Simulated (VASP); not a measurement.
These are PW91 GGA, VASP's PBE PAW potentials (set 64) (plane waves; VASP) values and carry that method's errors.

VASP input:

File POSCAR:
```
EuO
1
    0.0000000000     2.4878309783     2.4878309783
    2.4878309783     0.0000000000     2.4878309783
    2.4878309783     2.4878309783     0.0000000000
Eu O
1 1
Direct
  0.0000000000   0.0000000000   0.0000000000
  0.5000000000   0.5000000000   0.5000000000
```

KPOINTS:
```
K-points
0
G
 10 10 10
0 0 0
```

**INCAR**
```
ALGO = Normal
EDIFF = 1E-7
ENCUT = 520
GGA = 91
ISIF = 2
ISMEAR = -5
LASPH = .TRUE.
LCHARG = .TRUE.
LMAXMIX = 6
LORBIT = 11
LREAL = .FALSE.
LWAVE = .FALSE.
NEDOS = 601
NELM = 100
PREC = Accurate
SYSTEM = EuO
```

POTCAR, in this order: Eu_2 O (PBE.64 set). Program: vasp_std.

The run wrote:

### OUTCAR
```
 ion  position               nearest neighbor table
   1  0.000  0.000  0.000-   2 2.49   2 2.49   2 2.49   2 2.49   2 2.49   2 2.49
   2  0.500  0.500  0.500-   1 2.49   1 2.49   1 2.49   1 2.49   1 2.49   1 2.49
  LATTYP: Found a face centered cubic cell.
 ALAT       =     4.9756619566
 Subroutine PRICEL returns:
 Original cell was already a primitive cell.
 Subroutine GETGRP returns: Found 48 space group operations
The static configuration has the point symmetry O_h .
The dynamic configuration has the point symmetry O_h .
 Subroutine INISYM returns: Found 48 space group operations
 Subroutine IBZKPT returns following result:
 Found     47 irreducible k-points:

 Following reciprocal coordinates:
            Coordinates               Weight
  0.000000  0.000000  0.000000      1.000000
  0.100000  0.000000  0.000000      8.000000
  0.200000  0.000000  0.000000      8.000000
  0.300000  0.000000  0.000000      8.000000
  0.400000  0.000000  0.000000      8.000000
  0.500000  0.000000  0.000000      4.000000
  0.100000  0.100000  0.000000      6.000000
  0.200000  0.100000  0.000000     24.000000
  0.300000  0.100000  0.000000     24.000000
...
```

**OSZICAR**
```
       N       E                     dE             d eps       ncg     rms          rms(c)
DAV:   1     0.904117143917E+02    0.90412E+02   -0.63141E+03  1098   0.121E+03
DAV:   2    -0.681338202808E+01   -0.97225E+02   -0.91280E+02  1568   0.324E+02
DAV:   3    -0.152947712596E+02   -0.84814E+01   -0.83618E+01  1643   0.978E+01
DAV:   4    -0.154183948976E+02   -0.12362E+00   -0.12340E+00  1638   0.103E+01
DAV:   5    -0.154195034057E+02   -0.11085E-02   -0.11078E-02  1542   0.716E-01    0.164E+01
DAV:   6    -0.134767416476E+02    0.19428E+01   -0.13602E+01  1643   0.307E+01    0.167E+01
DAV:   7    -0.133793396634E+02    0.97402E-01   -0.55573E-01  1585   0.718E+00    0.999E+00
DAV:   8    -0.133850316835E+02   -0.56920E-02   -0.86095E-02  1604   0.387E+00    0.542E-01
DAV:   9    -0.133846222217E+02    0.40946E-03   -0.30043E-03  1308   0.525E-01    0.139E-01
DAV:  10    -0.133848893439E+02   -0.26712E-03   -0.66078E-04  1569   0.326E-01    0.847E-02
DAV:  11    -0.133848889652E+02    0.37869E-06   -0.33278E-05  1654   0.784E-02    0.269E-02
DAV:  12    -0.133848926363E+02   -0.36711E-05   -0.64150E-06  1142   0.257E-02    0.184E-03
DAV:  13    -0.133848927344E+02   -0.98111E-07   -0.29564E-07  1453   0.595E-03
   1 F= -.13384893E+02 E0= -.13384893E+02  d E =0.000000E+00
```

**OUTCAR**
```
------------------------ aborting loop because EDIFF is reached ----------------------------------------
  FORCE on cell =-STRESS in cart. coord.  units (eV):
  Direction    XX          YY          ZZ          XY          YZ          ZX
  --------------------------------------------------------------------------------------
  Total       -0.0023298     -0.0023298     -0.0023298      0.0000000     -0.0000000     -0.0000000
  in kB       -0.1212085     -0.1212085     -0.1212085      0.0000000     -0.0000000     -0.0000000
  external PRESSURE =      -0.1212085 kB  Pullay stress =       0.0000000 kB
  volume of cell :       30.80
      direct lattice vectors                 reciprocal lattice vectors
     0.000000000  2.487830978  2.487830978    -0.200978284  0.200978284  0.200978284
     2.487830978  0.000000000  2.487830978     0.200978284 -0.200978284  0.200978284
     2.487830978  2.487830978  0.000000000     0.200978284  0.200978284 -0.200978284
  FREE ENERGIE OF THE ION-ELECTRON SYSTEM (eV)
  ---------------------------------------------------
  free  energy   TOTEN  =       -13.3848927344 eV

  energy  without entropy=      -13.3848927344  energy(sigma->0) =      -13.38489273

 total charge

# of ion       s       p       d       tot
------------------------------------------
    1        0.333   6.901   0.956   8.190
    2        1.554   3.447   0.000   5.001
--------------------------------------------------
tot          1.887  10.348   0.956  13.191
```
(Selected blocks of OUTCAR.)

The 4f electrons are frozen in the core of the lanthanide potential, so 4f levels, which can set the real gap, and their magnetism are missing.

The compound is EuO in the rock salt structure. It was relaxed first, which changed the volume by -9 %.
